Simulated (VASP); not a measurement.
VASP runs on MoP (space group P-6m2) share one base input (PBE GGA, plane waves, VASP's PBE PAW potentials (set 64)) and change the settings named in each case.

File KPOINTS:
```
K-points
0
Gamma
8 8 7
0 0 0
```

### POSCAR
```
MoP
1
    3.2347600000     0.0000000000     0.0000000000
   -1.6173800000     2.8013840000     0.0000000000
    0.0000000000     0.0000000000     3.1822800000
Mo P
1 1
Direct
  0.0000000000   0.0000000000   0.0000000000
  0.3333330000   0.6666670000   0.5000000000
```

### INCAR
```
LREAL=.FALSE.
EDIFF=1E-6   # SCF stop (eV)
PREC=Accurate
LASPH=.TRUE.
GGA=PE   # PBE
NELM=100   # most electronic steps
LWAVE=.FALSE.
LMAXMIX=4
ENCUT=300
ISIF=2   # forces and stress, cell fixed
ALGO=Normal
LCHARG=.FALSE.
SIGMA=0.1   # width (eV)
ISMEAR=-1   # Fermi-Dirac
SYSTEM=MoP
```

POTCAR, in this order: Mo_sv P (PBE.64 set). Program: vasp_std.

```json
[
 {"change": "base run", "E (eV/atom)": "-8.8326", "P (GPa)": "1.62", "−TS (eV)": "-0.0237"},
 {"change": "GGA = PS", "E (eV/atom)": "(withheld)", "P (GPa)": "(withheld)", "−TS (eV)": "(withheld)"},
 {"change": "GGA_COMPAT = .FALSE., LNONCOLLINEAR = .TRUE., LSORBIT = .TRUE., MAGMOM = 0.0 0.0 0.0 0.0 0.0 0.0, program vasp_ncl", "E (eV/atom)": "-8.8819", "P (GPa)": "1.65", "−TS (eV)": "-0.0237"},
 {"change": "KPOINTS 2×2×2 Γ-centred mesh", "E (eV/atom)": "(withheld)", "P (GPa)": "(withheld)", "−TS (eV)": "(withheld)"}
]
```

Task: Some entries are withheld; supply them.

Result: 
- GGA = PS, E (eV/atom): -9.5245
- GGA = PS, P (GPa): -4.47
- GGA = PS, −TS (eV): -0.0237
- KPOINTS 2×2×2 Γ-centred mesh, E (eV/atom): -8.3188
- KPOINTS 2×2×2 Γ-centred mesh, P (GPa): 11.76
- KPOINTS 2×2×2 Γ-centred mesh, −TS (eV): -0.0262

Energies of different potentials or functionals have different zeros. At this cut-off the stress carries a Pulay error, which pulls relaxed volumes low.

The structure comes from a computed database's MoP entry (P-6m2); how it stands against other phases isn't given here. The cell was not relaxed at this level. The electron count is odd and the run is not spin-polarised, which forces a metal.
